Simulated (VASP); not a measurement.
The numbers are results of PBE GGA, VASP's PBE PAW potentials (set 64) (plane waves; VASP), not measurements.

Input for VASP

**KPOINTS**
```
Regular mesh
0
gamma
  5 5 1
```

**INCAR**
```
SYSTEM=Pt16
PREC=Normal; ENCUT=400; LREAL=F
LASPH=T
EDIFF=1E-5; NELM=100; NELMIN=4
ALGO=Normal; LMAXMIX=6
ISMEAR=1; SIGMA=0.1
GGA=PE
IBRION=2; NSW=50; ISIF=2
EDIFFG=-0.03
LWAVE=T; LCHARG=F
DIPOL=0.5 0.5 0.5
LDIPOL=T; IDIPOL=3
```

POSCAR:
```
Pt16
1
    5.6097938052     0.0000000000     0.0000000000
    0.0000000000     5.6097938052     0.0000000000
    0.0000000000     0.0000000000    20.1169541747
Pt
16
Direct
  0.2500000000   0.2500000000   0.3521130000
  0.7500000000   0.2500000000   0.3521130000
  0.2500000000   0.7500000000   0.3521130000
  0.7500000000   0.7500000000   0.3521130000
  0.0000000000   0.0000000000   0.4507040000
  0.5000000000   0.0000000000   0.4507040000
  0.0000000000   0.5000000000   0.4507040000
  0.5000000000   0.5000000000   0.4507040000
  0.2500000000   0.2500000000   0.5492960000
  0.7500000000   0.2500000000   0.5492960000
  0.2500000000   0.7500000000   0.5492960000
  0.7500000000   0.7500000000   0.5492960000
  0.0000000000   0.0000000000   0.6478870000
  0.5000000000   0.0000000000   0.6478870000
  0.0000000000   0.5000000000   0.6478870000
  0.5000000000   0.5000000000   0.6478870000
```

POTCAR, in this order: Pt (PBE.64 set). Program: vasp_std.

Unless said otherwise, spin-orbit coupling is left out, though it shifts the bands of the heavy elements here.

**Question.** Estimate the energy per atom (σ→0), band gap (on the k-mesh).

**Answer.** 
```yaml
energy per atom (σ→0): -5.651 eV/atom
band gap (on the k-mesh): none (metal, semimetal or under 0.01 eV)
```

OSZICAR:
```
...
DAV:   2    -0.904260531345E+02   -0.58849E-01   -0.57078E-01  1264   0.273E+00    0.752E-01
DAV:   3    -0.904332650644E+02   -0.72119E-02   -0.61687E-02  1272   0.154E+00    0.154E+00
DAV:   4    -0.904173473689E+02    0.15918E-01   -0.12513E-02  1336   0.836E-01    0.510E-01
DAV:   5    -0.904168438904E+02    0.50348E-03   -0.71698E-03  1336   0.407E-01    0.200E-01
DAV:   6    -0.904163790401E+02    0.46485E-03   -0.14249E-03  1272   0.233E-01    0.824E-02
DAV:   7    -0.904162947555E+02    0.84285E-04   -0.25548E-04  1288   0.565E-02    0.241E-02
DAV:   8    -0.904162881081E+02    0.66474E-05   -0.71539E-05  1248   0.218E-02
   7 F= -.90416288E+02 E0= -.90409932E+02  d E =-.406650E-01
```

The cell is a thin slab with vacuum, built from Pt (fcc): (100) face.
